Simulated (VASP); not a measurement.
Data:

```yaml
crystal:
  lattice:
    - [3.94178, 0.00000, 0.00000]
    - [0.00000, 3.94178, 0.00000]
    - [0.00000, 0.00000, 3.94178]
  atoms:
    - { symbol: Ba, position: [0.00000, 0.00000, 0.00000] }
```

Level of theory: r2SCAN meta-GGA, VASP's PBE PAW potentials (set 64) (plane waves; VASP 6.6.1). Settings: 400 eV cut-off, 10×10×10 Γ-centred mesh, tetrahedra with Blöchl corrections, potentials Ba_sv.

Unless said otherwise, spin-orbit coupling is left out, though it shifts the bands of the heavy elements here.

**Question.** Tabulate the total density of states (states/eV per cell) against energy (eV; zero at the valence-band maximum or, without a gap, the Fermi level).

**Answer.** 
```
E (eV) | DOS (states/eV)
    -9.95 |  0.00
    -9.38 |  0.00
    -8.81 |  0.00
    -8.24 |  0.00
    -7.67 |  0.00
    -7.21 |  0.00
    -6.64 |  0.00
    -6.07 |  0.00
    -5.50 |  0.00
    -4.93 |  0.00
    -4.36 |  0.00
    -3.79 |  0.00
    -3.33 |  0.00
    -2.76 |  0.00
    -2.19 | # 0.13
    -1.62 | ### 0.27
    -1.05 | ##### 0.52
    -0.48 | ######################## 2.57
     0.09 | # 0.07
     0.66 | ############################## 3.16
     1.23 | ####################### 2.45
     1.69 | ########## 1.02
     2.26 | ############# 1.37
     2.83 | ################## 1.85
     3.40 | ########################### 2.80
```
Within 2 eV below the Fermi level the largest weight inside VASP's projection spheres is Ba d, then Ba s.

The structure was generated: Ba was put into the simple-cubic type (Pm-3m), which need not be its known phase. It was relaxed first, which changed the volume by -14 %.
